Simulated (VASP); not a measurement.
CsSe2, 3 atoms in the cell. The structure is cubic, space group Fm-3m (No. 225). Conventional cell: a = 8.077 Å, b = 8.077 Å, c = 8.077 Å, α = 90.00°, β = 90.00°, γ = 90.00°. Cs (site symmetry m-3m) is surrounded by 8 Se at 3.50 Å. Se (site symmetry -43m) is surrounded by 4 Cs at 3.50 Å. The cell was built by a generator and needn't be a form met in nature. The cell isn't the ideal one: species swapped into the Li2Te type (Fm-3m, No. 225).

| Property | Result |
| --- | --- |
| Program | VASP 6.6.1 |
| Task | single point |
| Functional | PBE |
| Potentials or basis | VASP PAW PBE potentials, release 64 (Cs_sv, Se) |
| Cutoff | 520 eV |
| k mesh | 4 × 4 × 4 |
| Occupations | gaussian, width 0.1 eV |
| Spin | no spin polarisation |
| Dipole correction | no |
| Further INCAR settings | ALGO = Fast; EDIFF = 1e-07; NBANDS = 18 |

Potentials or basis: VASP PAW PBE potentials, release 64 (Cs_sv, Se).

Run with:

```console
$ cat potpaw_PBE.64/Cs_sv/POTCAR potpaw_PBE.64/Se/POTCAR > POTCAR
$ mpirun -np 1 vasp_std > vasp.out
```

Hardware: 1 thread of Intel(R) Xeon(R) Platinum 8375C CPU @ 2.90GHz (Ice Lake) (shared host).

Q: How long does it take, and how much memory?

A: It took 26 s on 1 thread of Intel(R) Xeon(R) Platinum 8375C CPU @ 2.90GHz (Ice Lake), with other jobs on the host, peak memory 0.25 GiB. Counts: scf iterations 13, k points 8.
